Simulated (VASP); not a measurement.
Runs of VASP 6.6.1 on MgCl2. Symmetry: P4/mmm, No. 123, tetragonal system. Conventional cell: a = 4.448 Å, b = 4.448 Å, c = 3.316 Å, α = 90.00°, β = 90.00°, γ = 90.00°. Mg (site symmetry 4/mmm) is surrounded by 8 Cl at 2.77 Å. Cl (site symmetry mmm) has 4 Mg at 2.77 Å and 4 Cl at 3.15 Å as nearest neighbours. The cell was built by a generator and needn't be a form met in nature.

```tsv
task	level	cell	cutoff (eV)	gap on the mesh (eV)	pressure (GPa)	relaxed volume (Å³/atom)
relaxation of cell and atoms	RPBE+D3(BJ)	relaxed	600	1.35	0.0	19.04
relaxation of cell and atoms	RPBE+D3	relaxed	600	(a)	0.0	22.18
relaxation of cell and atoms	RPBE+D4	relaxed	600	1.22	0.0	21.21
relaxation of cell and atoms	RPBE	relaxed	600	1.09	0.0	(b)
single point	PBE	as given	520	0.99	-0.2	-
```

Alike in all rows: potentials or basis VASP PAW PBE potentials, release 64 (Mg, Cl); no spin polarisation; k mesh 6 × 6 × 8; smearing fermi-dirac 0.05 eV.

Problem. Fill in the values left out.

Solution. (a) 1.14; (b) 22.71.

Caveats: the PAW data sets were made with another functional, which shifts forces and pressure a little (some runs).

A k mesh can miss the band edges.

Not every run made on this cell is shown here.

Wall times with 3 atoms in the input: PBE single point, 33 s; RPBE+D3 cell relaxation, 59 s; RPBE+D3(BJ) cell relaxation, 73 s; RPBE cell relaxation, 84 s; RPBE+D4 cell relaxation, 85 s. They ran on one MPI rank of Intel Xeon Platinum 8259CL (Skylake/Cascade Lake) or Intel Xeon Platinum 8488C (Sapphire Rapids). This isn't a like-for-like benchmark. The hosts were shared with other jobs.
